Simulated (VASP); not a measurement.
GeO$_{2}$ (rutile): the PBEsol gap over mesh and path against the volume, with shape and ions relaxed at each volume; PBEsol's own equilibrium is at 9.419 Å³/atom. VASP (PAW), 520 eV cut-off, 6×6×9 Γ-centred mesh, Gaussian smearing of 0.050 eV, potentials Ge_d O.  Fit the value as a straight line in ln V.

```
V (Å³/atom)  PBEsol gap over mesh and path (eV)
-----------  ----------------------------------
8.571                                     2.835
8.854                                     2.365
9.137                                     1.942
9.419                                     1.569
9.702                                     1.252
9.984                                     0.989
```

Question: Fit the rows as the text says and predict the value at 8.289.

Answer: The slope against ln V is -12.14 eV, the volume deformation potential of this gap. The line misses the rows by up to 0.071 and gives 3.177 at 8.289. The run gave 3.354, +0.177 from the line, so the form doesn't hold that far.

Left out are failed runs and those whose mesh is unfit for this quantity.

The compound is GeO2 in the rutile structure.
